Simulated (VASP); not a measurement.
# CaMg in VASP: a series of runs, part 2 of 2

VASP 6.6.1.

**4. Single point, PBEsol**

This run uses another cell than the first one, of 30.25 Å³/atom.

Contents of INCAR:

```
SYSTEM = CaMg
  ALGO = Normal
  EDIFF = 1E-6
  ENCUT = 600
  GGA = PS
  GGA_COMPAT = .FALSE.
  ISIF = 2
  ISMEAR = -1
  LASPH = .TRUE.
  LCHARG = .TRUE.
  LELF = .TRUE.
  LREAL = .FALSE.
  LVHAR = .TRUE.
  LWAVE = .FALSE.
  NBANDS = 13
  NELM = 120
  PREC = Accurate
  SIGMA = 0.1
```

Contents of KPOINTS:

```
k-points
0
G
  6 6 5
  0 0 0
```

Contents of POSCAR:

```
CaMg
1.0
    3.9548009551      0.0000000000      0.0000000000
    0.0000000000      3.9548009551      0.0000000000
    0.0000000000      0.0000000000      3.8687896998
Ca Mg
1 1
Direct
    0.0000000000      0.0000000000      0.0000000000
    0.5000000000      0.5000000000      0.5000000000
```

Potentials or basis: VASP PAW PBE potentials, release 64 (Ca_sv, Mg).

Run with:

```console
cat potpaw_PBE.64/Ca_sv/POTCAR potpaw_PBE.64/Mg/POTCAR > POTCAR
mpirun -np 1 vasp_std > vasp.out
```

OUTCAR:

```text
SYSTEM = CaMg
   EDIFF = 1E-6
   ENCUT = 600
   GGA = PS
   ISIF = 2
   ISMEAR = -1
   LASPH = .TRUE.
   LREAL = .FALSE.
   NELM = 120
   PREC = Accurate

 ion  position               nearest neighbor table
   1  0.000  0.000  0.000-   2 3.40   2 3.40   2 3.40   2 3.40   2 3.40   2 3.40   2 3.40   2 3.40

   2  0.500  0.500  0.500-   1 3.40   1 3.40   1 3.40   1 3.40   1 3.40   1 3.40   1 3.40   1 3.40

  LATTYP: Found a simple tetragonal cell.
 ALAT       =     3.9548009551
 C/A-ratio  =     0.9782514326

  Lattice vectors:

 A1 = (   3.9548009551,   0.0000000000,   0.0000000000)
 A2 = (   0.0000000000,   3.9548009551,   0.0000000000)
 A3 = (   0.0000000000,   0.0000000000,   3.8687896998)

Analysis of symmetry for initial positions (statically):
=====================================================================
 Subroutine PRICEL returns:
 Original cell was already a primitive cell.

 Routine SETGRP: Setting up the symmetry group for a
 simple tetragonal supercell.

 Subroutine GETGRP returns: Found 16 space group operations
 (whereof 16 operations were pure point group operations)
 out of a pool of 16 trial point group operations.

The static configuration has the point symmetry D_4h.

Analysis of symmetry for dynamics (positions and initial velocities):
=====================================================================
 Subroutine PRICEL returns:
 Original cell was already a primitive cell.

 Routine SETGRP: Setting up the symmetry group for a
 simple tetragonal supercell.

 Subroutine GETGRP returns: Found 16 space group operations
 (whereof 16 operations were pure point group operations)
 out of a pool of 16 trial point group operations.

The dynamic configuration has the point symmetry D_4h.

 Subroutine INISYM returns: Found 16 space group operations
 (whereof 16 operations are pure point group operations),
 and found     1 'primitive' translations

----------------------------------------------------------------------------------------

                                     Primitive cell

  volume of cell :      60.5096

  direct lattice vectors                    reciprocal lattice vectors
     3.954800955  0.000000000  0.000000000     0.252857226  0.000000000  0.000000000
     0.000000000  3.954800955  0.000000000     0.000000000  0.252857226  0.000000000
     0.000000000  0.000000000  3.868789700     0.000000000  0.000000000  0.258478769

  length of vectors
     3.954800955  3.954800955  3.868789700     0.252857226  0.252857226  0.258478769

  position of ions in fractional coordinates (direct lattice)
     0.000000000  0.000000000  0.000000000
     0.500000000  0.500000000  0.500000000

  ion indices of the primitive-cell ions
   primitive index   ion index
                 1           1
                 2           2

----------------------------------------------------------------------------------------

 KPOINTS: k-points

Automatic generation of k-mesh.
 Grid dimensions read from file:
 generate k-points for:    6    6    5

 Generating k-lattice:

  Cartesian coordinates                     Fractional coordinates (reciprocal lattice)
     0.042142871  0.000000000  0.000000000     0.166666667  0.000000000  0.000000000
     0.000000000  0.042142871  0.000000000     0.000000000  0.166666667  0.000000000
     0.000000000  0.000000000  0.051695754     0.000000000  0.000000000  0.200000000

  Length of vectors
     0.042142871  0.042142871  0.051695754

  Shift w.r.t. Gamma in fractional coordinates (k-lattice)
     0.000000000  0.000000000  0.000000000

 Subroutine IBZKPT returns following result:
 ===========================================

 Found     30 irreducible k-points:

 Following reciprocal coordinates:
            Coordinates               Weight
  0.000000  0.000000  0.000000      1.000000
  0.166667  0.000000  0.000000      4.000000
  0.333333  0.000000  0.000000      4.000000
  0.500000  0.000000  0.000000      2.000000
  0.166667  0.166667  0.000000      4.000000
  0.333333  0.166667  0.000000      8.000000
[... 16 lines left out ...]
  0.333333  0.000000  0.400000      8.000000
  0.500000  0.000000  0.400000      4.000000
 [... further k-points ...]
   k-points           NKPTS =     30   k-points in BZ     NKDIM =     30   number of bands    NBANDS=     13
   number of dos      NEDOS =    301   number of ions     NIONS =      2
   total plane-waves  NPLWV =  32768
   dimension x,y,z NGX =    32 NGY =   32 NGZ =   32
   dimension x,y,z NGXF=    64 NGYF=   64 NGZF=   64
   ions per type =               1   1
   NGX,Y,Z   is equivalent  to a cutoff of  13.45, 13.45, 13.75 a.u.
   NGXF,Y,Z  is equivalent  to a cutoff of  26.90, 26.90, 27.50 a.u.
 SYSTEM =  CaMg
   PREC   = accura    normal or accurate (medium, high low for compatibility)
   ISTART =      0    job   : 0-new  1-cont  2-samecut
   ICHARG =      2    charge: 1-file 2-atom 10-const
   ISPIN  =      1    spin polarized calculation?
   LNONCOLLINEAR =      F non collinear calculations
   LSORBIT =      F    spin-orbit coupling
   LASPH  =      T    aspherical Exc in radial PAW
   ENCUT  =  600.0 eV  44.10 Ry    6.64 a.u.   7.90  7.90  7.73*2*pi/ulx,y,z
   NELM   =    120;   NELMIN=  2; NELMDL= -5     # of ELM steps
   EDIFF  = 0.1E-05   stopping-criterion for ELM
   LREAL  =      F    real-space projection
   EDIFFG = 0.1E-04   stopping-criterion for IOM
   NSW    =      0    number of steps for IOM
   IBRION =     -1    ionic relax: 0-MD 1-quasi-New 2-CG
   NFREE  =      0    steps in history (QN), initial steepest desc. (CG)
   ISIF   =      2    stress and relaxation
   ISYM   =      2    0-nonsym 1-usesym 2-fastsym
   POTIM  = 0.5000    time-step for ionic-motion
   TEBEG  =    0.0;   TEEND  =   0.0 temperature during run
   PSTRESS=    0.0 pullay stress
   NELECT =      12.0000    total number of electrons
   NUPDOWN=      -1.0000    fix difference up-down
   EMIN   =  10.00;   EMAX   =-10.00  energy-range for DOS
   EFERMI =   0.00;   METHOD = LEGACY
   ISMEAR =    -1;   SIGMA  =   0.10  broadening in eV -4-tet -1-fermi 0-gaus
   EFERMI_NEDOS =   21; number of points for ismear=-14 and -15
   IALGO  =     38    algorithm
   IMIX   =      4    mixing-type and parameters
     AMIX     =   0.40;   BMIX     =  1.00
     AMIX_MAG =   1.60;   BMIX_MAG =  1.00
  volume/ion in A,a.u.               =      30.25       204.17
  Fermi-wavevector in a.u.,A,eV,Ry     =   0.954686  1.804095 12.400689  0.911425
  Thomas-Fermi vector in A             =   2.083455
   LORBIT       =      0    0 simple, 1 ext, 2 COOP (PROOUT), +10 PAW based schemes
   GGA     = PS    functional components
   LHFCALC =     F    Hartree Fock is set to
   AEXX    =    0.0000 exact exchange contribution
   IVDW    =     0    specifies the selected vdW correction
   LEPSILON=     F    determine dielectric tensor
   LRPA    =     F    only Hartree local field effects (RPA)
 non-spin polarized calculation
  energy-cutoff  :      600.00
  volume of cell :       60.51
 maximum number of plane-waves:      2037
 NGX is ok and might be reduce to    32
   NGX = 15   NGY = 15   NGZ = 15

 number of electron      12.0000000 magnetization

 Free energy of the ion-electron system (eV)
  ---------------------------------------------------
  ext. energy  EPLUGINS =         0.00000000
  ---------------------------------------------------
  free energy    TOTEN  =        -4.07319396 eV

  energy without entropy =       -4.01480281  energy(sigma->0) =       -4.04399839

 E-fermi :   2.2440     XC(G=0):  -8.3324

 val. band max:        2.1970651145   @ k =   0.3333   0.3333   0.2000
 cond. band min:       2.2601544086   @ k =   0.5000   0.1667   0.4000
 fundamental gap:      0.0630892941
 Fermi energy:         2.2439916065

 k-point     1 :       0.0000    0.0000    0.0000
  band No.  band energies     occupation
      1     -38.9963      2.00000
      2     -20.0586      2.00000
      3     -20.0546      2.00000
      4     -20.0546      2.00000
      5      -2.9692      2.00000
      6       3.2227      0.00011
      7       3.2635      0.00007
      8       6.1008      0.00000
      9       6.1790      0.00000
     10       6.1790      0.00000
     11       6.2457      0.00000
     12       6.2457      0.00000
     13       6.6637      0.00000
[... 353 lines left out ...]
 k-point    24 :       0.5000    0.0000    0.4000
  band No.  band energies     occupation
      1     -38.9870      2.00000
      2     -20.1325      2.00000
      3     -20.1185      2.00000
      4     -20.0407      2.00000
      5       0.1927      2.00000
      6       1.4172      1.99949
      7       2.2682      0.87960
      8       3.1622      0.00021
      9       5.0608      0.00000
     10       5.1540      0.00000
     11       6.9210      0.00000
     12       7.3589      0.00000
     13       7.9929      0.00000

 [... further k-points ...]
[... 5 lines left out ...]
  --------------------------------------------------------------------------------------
  -------------------------------------------------------------------------------------
  Total        0.0172505      0.0172505      0.0139859      0.0000000      0.0000000      0.0000000
  in kB        0.4567604      0.4567604      0.3703182      0.0000000      0.0000000      0.0000000
  external PRESSURE =       0.4279464 kB  Pullay stress =       0.0000000 kB

 VOLUME and BASIS-vectors are now :
 -----------------------------------------------------------------------------
  energy-cutoff  :      600.00
  volume of cell :       60.51
      direct lattice vectors                 reciprocal lattice vectors
     3.954800955  0.000000000  0.000000000     0.252857226  0.000000000  0.000000000
     0.000000000  3.954800955  0.000000000     0.000000000  0.252857226  0.000000000
     0.000000000  0.000000000  3.868789700     0.000000000  0.000000000  0.258478769

 POSITION                                       TOTAL-FORCE (eV/Angst)
 -----------------------------------------------------------------------------------
      0.00000      0.00000      0.00000         0.000000      0.000000      0.000000
      1.97740      1.97740      1.93439         0.000000      0.000000      0.000000
 -----------------------------------------------------------------------------------
    total drift:                                0.000000      0.000000      0.000000

  FREE ENERGIE OF THE ION-ELECTRON SYSTEM (eV)
  ---------------------------------------------------
  free  energy   TOTEN  =        -4.0731939588 eV

  energy  without entropy=       -4.0148028139  energy(sigma->0) =       -4.04399839
```

Wall time 13 s (1 thread of Intel Xeon 8481C, shared host); peak memory 0.19 GiB.

What came out:

```yaml
Free_energy: -4.0732 eV
Pressure: 0.0 GPa
Band_gap_on_the_k_mesh: zero (bands 6 and 7 overlap by 1.34 eV)
```

Caveat: the PAW data sets were made with another functional, which shifts forces and pressure a little.

**5. The runs side by side**

| task | cell | k mesh | gap on the mesh (eV) | pressure (GPa) |
| --- | --- | --- | --- | --- |
| relaxation of cell and atoms | relaxed from a = 3.970 Å, 2 atoms | 6 × 6 × 6 | none | 0.0 |
| single point | a = 3.933, b = 3.933, c = 3.927 Å, 2 atoms | 6 × 6 × 6 | none | 0.0 |
| single point | a = 3.955, b = 3.955, c = 3.869 Å, 2 atoms | 6 × 6 × 5 | none | 0.0 |

Alike in all rows: level PBEsol; potentials or basis VASP PAW PBE potentials, release 64 (Ca_sv, Mg); no spin polarisation; cutoff (eV) 600; smearing fermi-dirac 0.1 eV.

Caveats: the PAW data sets were made with another functional, which shifts forces and pressure a little.

Total energies depend on the potentials used, so only differences within one code and one set of settings carry meaning.

The gap in the log of VASP goes by the Fermi energy; the results here count the filled bands.